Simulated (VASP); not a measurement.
The cell holds one PtS2 (1T layered) monolayer, with vacuum along c. Ionisation potential and electron affinity count from the cell's own band edges, surface states included.

Input:

```xyz
3
Lattice="3.5314 0.0000 0.0000 -1.7657 3.0583 0.0000 0.0000 0.0000 17.8575" Properties=species:S:1:pos:R:3 pbc="T T T"
S      1.7657     1.0194     7.7095
S      0.0000     2.0388    10.1480
Pt     0.0000     0.0000     8.9287
```

Method: PBEsol GGA, VASP's PBE PAW potentials (set 64) (plane waves; VASP). Run with 400 eV cut-off, 12×12×1 Γ-centred mesh, Gaussian smearing of 0.050 eV, potentials S Pt.

Question: Predict its energy to cut it from the bulk, per area, ionisation potential, electron affinity.

Answer: 
```
Item                                           Value
----------------------------------------  ----------
energy to cut it from the bulk, per area  5.4 meV/Å²
ionisation potential                         6.33 eV
electron affinity                            4.53 eV
```

The cell is a sheet with vacuum, built from PtS2 (1T layered). PBEsol was run without a dispersion correction, so it misses much of the van der Waals attraction between layers: the energy to cut the sheet from the bulk is a rough value and too low.
